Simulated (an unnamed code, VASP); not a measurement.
# Na2Al in VASP and in the unnamed code

Contents of INCAR:

```
ALGO = Normal ; EDIFF = 1E-6
EDIFFG = -0.04 ; ENCUT = 600
GGA = PE ; IBRION = 2
ISIF = 3 ; ISMEAR = 0
LASPH = True ; LCHARG = False
LREAL = False ; LWAVE = False
NELM = 100 ; NSW = 90
PREC = Accurate ; SIGMA = 0.1
```

The input KPOINTS:

```
k-points
0
Gamma
  4 4 4
```

POSCAR

```
Na2Al
1.0
    4.0909532774      0.0000000000      0.0000000000
    0.0000000000      4.0909532774      0.0000000000
    0.0000000000      0.0000000000      6.2419830693
Na Al
4 2
Direct
    0.0000000000      0.0000000000      0.0000000000
    0.5000000000      0.5000000000      0.0000000000
    0.0000000000      0.5000000000      0.2700000000
    0.5000000000      0.0000000000      0.7300000000
    0.0000000000      0.5000000000      0.7000000000
    0.5000000000      0.0000000000      0.3000000000
```

Input for the unnamed code:

```yaml
crystal:
  lattice:
    - [4.0909532774, 0.0, 0.0]
    - [0.0, 4.0909532774, 0.0]
    - [0.0, 0.0, 6.2419830693]
  atoms:
    - { symbol: Na, position: [0.0, 0.0, 0.0] }
    - { symbol: Na, position: [0.5, 0.5, 0.0] }
    - { symbol: Na, position: [0.0, 0.5, 0.27] }
    - { symbol: Na, position: [0.5, 0.0, 0.73] }
    - { symbol: Al, position: [0.0, 0.5, 0.7] }
    - { symbol: Al, position: [0.5, 0.0, 0.3] }
basis:
  ecutwfc: 420
kpoints:
  mp_grid: { grid: [4, 4, 4] }
hamiltonian:
  xc: pbe
scf:
  occupations: { method: gaussian, width: 0.1 }
  lower_state_search: "off"
output:
  forces: true
  stress: true
  eigenvalues: true
relax:
  adjacent_minimum: "off"
  f_tol: 0.04
  max_steps: 70
  cell: { stress_tol: 0.4 }
```

Alike in both runs: task relaxation of cell and atoms; functional PBE; k mesh 4 × 4 × 4; occupations gaussian, width 0.1 eV; no spin polarisation.

|  | VASP | unnamed code |
| --- | --- | --- |
| version | VASP 6.6.1 | unnamed code |
| potentials or method | VASP PAW PBE potentials, release 64 (Na_pv, Al) | scalar-relativistic, plane waves, PAW |
| plane-wave cutoff (eV) | 600 | 420 |
| valence electrons in the cell | 34 | 42 |

```tsv
	VASP	unnamed code	unnamed code less VASP
gap on the k mesh at the Fermi level, each at its own relaxed structure (eV)	none	none	-
relaxed volume (Å³/atom)	29.75	30.24	+0.496
relaxed cell length with the largest relative difference (Å)	4.610	4.652	+0.0419
energy change over the relaxation (meV/atom)	-624	-626	-1.2
```

A gap of «none» marks a metal or a gap that the smearing closes. The two sets of potentials don't hold the same shells in valence.

Caveats: the k mesh is coarse (spacing up to 0.38 Å⁻¹), so the values aren't converged; the volume moved by over 15 % (VASP).

Run times:

|  | VASP | unnamed code |
| --- | --- | --- |
| wall time | not given | 49 s |
| run on | 1 core | 1 thread |
| processor | AMD EPYC 9R45 (Zen 5) | Arm Neoverse V1 |
| launch command | `mpirun -np 1 vasp_std > vasp.out` | `dft run input.yaml --threads 1 --pin off --max-ram 2560MiB --backend cpu --events-out ev --progress --plain --runs-dir out` |

Each time is that of a single run on a shared host, so it is rough. The unnamed code's time covers its whole relaxation, of 13 steps. The unnamed code was a development build.
